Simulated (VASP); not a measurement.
Method: PBE GGA, VASP's PBE PAW potentials (set 64) (plane waves; VASP 6.6.1).

VASP input:

### POSCAR
```
CuI(110) slab
1
    6.0772797817    -0.0000000000    -0.0000000000
   -0.0000000000     4.2972857185     0.0000000000
    0.0000000000     0.0000000000    32.2567786962
Cu I
8 8
Direct
  0.9647399354   0.0000000000   0.7258801435
  0.5029142828   0.5000000000   0.6665619588
  0.9982889674   0.0000000000   0.5997951460
  0.5005492639   0.5000000000   0.5335256265
  0.0005492639   0.0000000000   0.4664743735
  0.4982889674   0.5000000000   0.4002048540
  0.0029142828   0.0000000000   0.3334380412
  0.4647399354   0.5000000000   0.2741198565
  0.2584682421   0.0000000000   0.6693716898
  0.7743768459   0.5000000000   0.7379600852
  0.2499504169   0.0000000000   0.5335973065
  0.7507120456   0.5000000000   0.5994048165
  0.2507120456   0.0000000000   0.4005951835
  0.7499504169   0.5000000000   0.4664026935
  0.2743768459   0.0000000000   0.2620399148
  0.7584682421   0.5000000000   0.3306283102
```

### KPOINTS
```
Automatic mesh
0
Gamma
4 5 1
0 0 0
```

**INCAR**
```
# general
SYSTEM =CuI(110) slab
PREC   =Normal
ENCUT  =400
LREAL  =F
LASPH  =T

# electronic loop
EDIFF  =1E-5
NELM   =100
NELMIN =4
ALGO   =Normal
LMAXMIX=4

# smearing
ISMEAR =0
SIGMA  =0.05

# functional
GGA    =PE

# ions
IBRION =2
NSW    =120
ISIF   =2
EDIFFG =-0.03

# output
LWAVE  =T
LCHARG =F

# other
LDIPOL =T
IDIPOL =3
DIPOL  =0.5 0.5 0.5
```

POTCAR, in this order: Cu I (PBE.64 set). Program: vasp_std.

The run wrote:

OSZICAR:
```
...
DAV:   1    -0.439468668830E+02    0.16811E+00   -0.15190E+02  1868   0.437E+01    0.166E+00
DAV:   2    -0.441748148238E+02   -0.22795E+00   -0.24466E+00  2344   0.129E+01    0.915E-01
DAV:   3    -0.441620661642E+02    0.12749E-01   -0.10094E-01  2096   0.798E+00    0.390E-01
DAV:   4    -0.441623042633E+02   -0.23810E-03   -0.22324E-02  2344   0.140E+00    0.264E-01
DAV:   5    -0.441615548591E+02    0.74940E-03   -0.43722E-03  2448   0.113E+00    0.153E-01
DAV:   6    -0.441613914385E+02    0.16342E-03   -0.30610E-03  2200   0.704E-01    0.582E-02
DAV:   7    -0.441614704272E+02   -0.78989E-04   -0.15848E-03  2056   0.580E-01    0.545E-02
DAV:   8    -0.441614690806E+02    0.13466E-05   -0.14826E-04  1816   0.176E-01    0.450E-02
DAV:   9    -0.441614696548E+02   -0.57417E-06   -0.19070E-05  1192   0.673E-02
   6 F= -.44161470E+02 E0= -.44161470E+02  d E =-.847328E-01
       N       E                     dE             d eps       ncg     rms          rms(c)
DAV:   1    -0.441391011239E+02    0.22368E-01   -0.13604E+01  1730   0.121E+01    0.554E-01
DAV:   2    -0.441666965965E+02   -0.27595E-01   -0.30559E-01  2376   0.456E+00    0.388E-01
DAV:   3    -0.441644129066E+02    0.22837E-02   -0.18405E-02  1984   0.297E+00    0.163E-01
DAV:   4    -0.441643145387E+02    0.98368E-04   -0.33163E-03  2400   0.738E-01    0.103E-01
DAV:   5    -0.441642462103E+02    0.68328E-04   -0.56540E-04  1992   0.271E-01    0.687E-02
DAV:   6    -0.441641968634E+02    0.49347E-04   -0.21796E-04  2616   0.327E-01    0.318E-02
DAV:   7    -0.441641924987E+02    0.43647E-05   -0.20119E-04  1976   0.218E-01    0.846E-03
DAV:   8    -0.441641964795E+02   -0.39808E-05   -0.50369E-05  1328   0.992E-02
   7 F= -.44164196E+02 E0= -.44164196E+02  d E =-.874596E-01
       N       E                     dE             d eps       ncg     rms          rms(c)
DAV:   1    -0.440789302982E+02    0.85262E-01   -0.67491E+01  1726   0.276E+01    0.799E-01
DAV:   2    -0.442144498688E+02   -0.13552E+00   -0.14498E+00  2376   0.102E+01    0.695E-01
DAV:   3    -0.442068993522E+02    0.75505E-02   -0.46312E-02  2296   0.528E+00    0.379E-01
DAV:   4    -0.442061711069E+02    0.72825E-03   -0.10009E-02  2360   0.805E-01    0.267E-01
DAV:   5    -0.442063070845E+02   -0.13598E-03   -0.56612E-03  2040   0.183E+00    0.261E-01
DAV:   6    -0.442051314995E+02    0.11756E-02   -0.39047E-03  2352   0.117E+00    0.119E-01
DAV:   7    -0.442049026201E+02    0.22888E-03   -0.13721E-03  2432   0.783E-01    0.451E-02
DAV:   8    -0.442049290348E+02   -0.26415E-04   -0.45845E-04  2218   0.155E-01    0.264E-02
DAV:   9    -0.442049326758E+02   -0.36410E-05   -0.30186E-05  1276   0.496E-02
   8 F= -.44204933E+02 E0= -.44204933E+02  d E =-.407362E-01
       N       E                     dE             d eps       ncg     rms          rms(c)
DAV:   1    -0.441410723288E+02    0.63857E-01   -0.37977E+01  1686   0.201E+01    0.623E-01
DAV:   2    -0.442266785145E+02   -0.85606E-01   -0.91568E-01  2376   0.794E+00    0.568E-01
DAV:   3    -0.442216929859E+02    0.49855E-02   -0.28599E-02  2282   0.415E+00    0.314E-01
DAV:   4    -0.442210703044E+02    0.62268E-03   -0.56396E-03  2368   0.582E-01    0.221E-01
DAV:   5    -0.442209884649E+02    0.81840E-04   -0.23059E-03  2178   0.105E+00    0.207E-01
DAV:   6    -0.442202042816E+02    0.78418E-03   -0.25273E-03  2392   0.850E-01    0.730E-02
DAV:   7    -0.442201381039E+02    0.66178E-04   -0.81251E-04  2440   0.569E-01    0.289E-02
DAV:   8    -0.442201592066E+02   -0.21103E-04   -0.24396E-04  2016   0.977E-02    0.277E-02
DAV:   9    -0.442201598036E+02   -0.59710E-06   -0.67639E-06   940   0.311E-02
   9 F= -.44220160E+02 E0= -.44220160E+02  d E =-.559633E-01
       N       E                     dE             d eps       ncg     rms          rms(c)
DAV:   1    -0.439467418116E+02    0.27342E+00   -0.16627E+02  1852   0.467E+01    0.123E+00
DAV:   2    -0.442439225833E+02   -0.29718E+00   -0.32077E+00  2368   0.166E+01    0.115E+00
DAV:   3    -0.442239877961E+02    0.19935E-01   -0.13634E-01  2168   0.839E+00    0.595E-01
DAV:   4    -0.442235204301E+02    0.46737E-03   -0.34154E-02  2336   0.160E+00    0.410E-01
DAV:   5    -0.442253895946E+02   -0.18692E-02   -0.21218E-02  1920   0.402E+00    0.442E-01
DAV:   6    -0.442224903195E+02    0.28993E-02   -0.88523E-03  2444   0.195E+00    0.260E-01
DAV:   7    -0.442211833141E+02    0.13070E-02   -0.48225E-03  2360   0.184E+00    0.101E-01
DAV:   8    -0.442213214847E+02   -0.13817E-03   -0.22201E-03  2368   0.304E-01    0.449E-02
DAV:   9    -0.442213339699E+02   -0.12485E-04   -0.11417E-04  1546   0.103E-01    0.371E-02
DAV:  10    -0.442213247204E+02    0.92495E-05   -0.13888E-04  1600   0.350E-01    0.118E-02
DAV:  11    -0.442213315830E+02   -0.68626E-05   -0.59607E-05  1668   0.627E-02
  10 F= -.44221332E+02 E0= -.44221332E+02  d E =-.571351E-01
       N       E                     dE             d eps       ncg     rms          rms(c)
DAV:   1    -0.441479723315E+02    0.73352E-01   -0.37743E+01  1604   0.201E+01    0.580E-01
DAV:   2    -0.442336269546E+02   -0.85655E-01   -0.90125E-01  2376   0.725E+00    0.571E-01
DAV:   3    -0.442284526112E+02    0.51743E-02   -0.24982E-02  2240   0.384E+00    0.325E-01
DAV:   4    -0.442277091101E+02    0.74350E-03   -0.55180E-03  2320   0.519E-01    0.230E-01
DAV:   5    -0.442275338060E+02    0.17530E-03   -0.16798E-03  2344   0.922E-01    0.201E-01
DAV:   6    -0.442268211595E+02    0.71265E-03   -0.23701E-03  2402   0.702E-01    0.741E-02
DAV:   7    -0.442267395829E+02    0.81577E-04   -0.81084E-04  2408   0.626E-01    0.245E-02
DAV:   8    -0.442267619318E+02   -0.22349E-04   -0.26541E-04  2144   0.147E-01    0.309E-02
DAV:   9    -0.442267617263E+02    0.20559E-06   -0.41190E-05  1266   0.883E-02
  11 F= -.44226762E+02 E0= -.44226762E+02  d E =-.625652E-01
       N       E                     dE             d eps       ncg     rms          rms(c)
DAV:   1    -0.441901179677E+02    0.36644E-01   -0.20132E+01  1626   0.145E+01    0.654E-01
DAV:   2    -0.442364299266E+02   -0.46312E-01   -0.49745E-01  2424   0.552E+00    0.444E-01
DAV:   3    -0.442330982211E+02    0.33317E-02   -0.19085E-02  2104   0.384E+00    0.216E-01
DAV:   4    -0.442329753957E+02    0.12283E-03   -0.45835E-03  2400   0.470E-01    0.144E-01
DAV:   5    -0.442329128579E+02    0.62538E-04   -0.10996E-03  2248   0.516E-01    0.118E-01
DAV:   6    -0.442327548526E+02    0.15801E-03   -0.59390E-04  2418   0.437E-01    0.447E-02
DAV:   7    -0.442327363322E+02    0.18520E-04   -0.40154E-04  2072   0.441E-01    0.189E-02
DAV:   8    -0.442327472128E+02   -0.10881E-04   -0.11504E-04  1856   0.742E-02    0.209E-02
DAV:   9    -0.442327458846E+02    0.13283E-05   -0.12995E-05   926   0.587E-02
  12 F= -.44232746E+02 E0= -.44232746E+02  d E =-.598416E-02
       N       E                     dE             d eps       ncg     rms          rms(c)
DAV:   1    -0.442325248572E+02    0.22236E-03   -0.27162E-01  1650   0.165E+00    0.720E-02
DAV:   2    -0.442328677176E+02   -0.34286E-03   -0.36885E-03  2376   0.508E-01    0.454E-02
DAV:   3    -0.442328476190E+02    0.20099E-04   -0.34648E-04  1824   0.393E-01    0.223E-02
DAV:   4    -0.442328485394E+02   -0.92048E-06   -0.44160E-05  1344   0.129E-01
  13 F= -.44232849E+02 E0= -.44232849E+02  d E =-.608681E-02
       N       E                     dE             d eps       ncg     rms          rms(c)
DAV:   1    -0.442309969407E+02    0.18507E-02   -0.14180E+00  1574   0.381E+00    0.207E-01
DAV:   2    -0.442345430264E+02   -0.35461E-02   -0.38680E-02  2346   0.133E+00    0.119E-01
DAV:   3    -0.442344180492E+02    0.12498E-03   -0.26681E-03  1928   0.947E-01    0.603E-02
DAV:   4    -0.442344051100E+02    0.12939E-04   -0.25318E-04  2288   0.331E-01    0.408E-02
DAV:   5    -0.442344001400E+02    0.49700E-05   -0.50104E-05  1586   0.860E-02
  14 F= -.44234400E+02 E0= -.44234400E+02  d E =-.155160E-02
```

OUTCAR:
```
------------------------ aborting loop because EDIFF is reached ----------------------------------------
  FORCE on cell =-STRESS in cart. coord.  units (eV):
  Direction    XX          YY          ZZ          XY          YZ          ZX
  --------------------------------------------------------------------------------------
  Total       -0.9301279     -0.5198024     -1.2352840      0.0000000      0.0000000      0.0000000
  in kB       -1.7690039     -0.9886086     -2.3493783      0.0000000      0.0000000      0.0000000
  external PRESSURE =      -1.7023302 kB  Pullay stress =       0.0000000 kB
  volume of cell :      842.41
      direct lattice vectors                 reciprocal lattice vectors
     6.077279782  0.000000000  0.000000000     0.164547303  0.000000000  0.000000000
     0.000000000  4.297285719  0.000000000     0.000000000  0.232705030  0.000000000
     0.000000000  0.000000000 32.256778696     0.000000000  0.000000000  0.031001236
  FREE ENERGIE OF THE ION-ELECTRON SYSTEM (eV)
  ---------------------------------------------------
  free  energy   TOTEN  =       -44.2344001400 eV

  energy  without entropy=      -44.2344001400  energy(sigma->0) =      -44.23440014

 reached required accuracy - stopping structural energy minimisation
```
(Selected blocks of OUTCAR.)

**CONTCAR**
```
CuI(110) slab
   1.00000000000000
     6.0772797816999997    0.0000000000000000    0.0000000000000000
     0.0000000000000000    4.2972857185000004    0.0000000000000000
     0.0000000000000000    0.0000000000000000   32.2567786962000014
  Cu              I
     8     8
Direct
     0.9321528009569054    0.0000000000000000    0.7146914424893321
     0.5273193419688539    0.5000000000000000    0.6714204651005319
     0.0079828383049389    0.0000000000000000    0.6010595985383532
     0.5044806851707486    0.5000000000000000    0.5341569094873091
     0.0044806851707486    0.0000000000000000    0.4658430905126910
     0.5079828383049390    0.5000000000000000    0.3989404014616466
     0.0273193419688540    0.0000000000000000    0.3285795348994681
     0.4321528009569056    0.5000000000000000    0.2853085575106677
     0.2663866949684562    0.0000000000000000    0.6669621369355262
     0.7521864735094217    0.5000000000000000    0.7398963598291749
     0.2533247244554691    0.0000000000000000    0.5332863728324378
     0.7561664406651988    0.5000000000000000    0.6012844294351195
     0.2561664406651987    0.0000000000000000    0.3987155705648806
     0.7533247244554692    0.5000000000000000    0.4667136271675623
     0.2521864735094217    0.0000000000000000    0.2601036401708250
     0.7663866949684562    0.5000000000000000    0.3330378630644740
```

The cell is a thin slab with vacuum, built from CuI (zinc blende): (110) face.
